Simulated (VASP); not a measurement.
Level of theory: PBE GGA, VASP's PBE PAW potentials (set 64) (plane waves; VASP).

VASP input:

POSCAR:
```
BN
1.7925130
  0.0000000000   1.0000000000   1.0000000000
  1.0000000000   0.0000000000   1.0000000000
  1.0000000000   1.0000000000   0.0000000000
B N
1 1
direct
  0.0000000000   0.0000000000   0.0000000000
  0.7500000000   0.7500000000   0.7500000000
```

File KPOINTS:
```
Automatic mesh
0
Gamma
13 13 13
0 0 0
```

**INCAR**
```
ALGO=Normal
EDIFF=1E-6
ENCUT=400
GGA=PE
ISIF=2
ISMEAR=0
LASPH=.TRUE.
LCHARG=.FALSE.
LREAL=.FALSE.
LWAVE=.FALSE.
NELM=100
PREC=Accurate
SIGMA=0.01
SYSTEM=BN
```

POTCAR, in this order: B N (PBE.64 set). Program: vasp_std.

At this cut-off the stress carries a Pulay error, which pulls relaxed volumes low.

Task: Predict the energy per atom (σ→0), pressure.

Result: 
| Quantity | Result |
|---|---|
| energy per atom (σ→0) | -8.715 eV/atom |
| pressure | 6.78 GPa |

File OSZICAR:
```
...
DAV:   6    -0.175262516925E+02    0.89763E+00   -0.33363E+00  1480   0.130E+01    0.346E+00
DAV:   7    -0.174442045435E+02    0.82047E-01   -0.10558E-01  1760   0.307E+00    0.200E+00
DAV:   8    -0.174288162168E+02    0.15388E-01   -0.43255E-02  1552   0.189E+00    0.205E-01
DAV:   9    -0.174290178091E+02   -0.20159E-03   -0.53884E-04  1376   0.239E-01    0.803E-02
DAV:  10    -0.174290938566E+02   -0.76048E-04   -0.13243E-04  1928   0.114E-01    0.158E-02
DAV:  11    -0.174290986809E+02   -0.48243E-05   -0.74087E-06  1504   0.263E-02    0.701E-03
DAV:  12    -0.174290987011E+02   -0.20220E-07   -0.11994E-06   688   0.842E-03
   1 F= -.17429099E+02 E0= -.17429099E+02  d E =-.487627E-43
```

The structure is zincblende BN from a computed database's entry, with the cell scaled away from the entry's own size, which adds to the pressure; how the phase stands against other phases isn't given here. The cell was not relaxed at this level.
